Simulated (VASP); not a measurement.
Consider the following.

```xyz
2
Lattice="0.0000 3.1200 3.1200 3.1200 0.0000 3.1200 3.1200 3.1200 0.0000" Properties=species:S:1:pos:R:3 pbc="T T T"
Sr     0.0000     0.0000     0.0000
Se     3.1200     3.1200     3.1200
```

Level of theory: PBE GGA, VASP's PBE PAW potentials (set 64) (plane waves; VASP). Run with 400 eV cut-off, 6×6×6 Monkhorst-Pack mesh, Gaussian smearing of 0.050 eV, potentials Sr_sv Se.

Question: Give the stress tensor in GPa (positive for a compressed cell).

Answer: 
```
1.28  0.00  0.00
0.00  1.28  0.00
0.00  0.00  1.28
```
The pressure is its mean diagonal, 1.28 GPa.

The compound is SrSe in the rock salt structure. The cell was not relaxed at this level. The run is one of a series of settings (KPOINTS 6×6×6 Monkhorst-Pack mesh against the base run), some of them coarse on purpose.
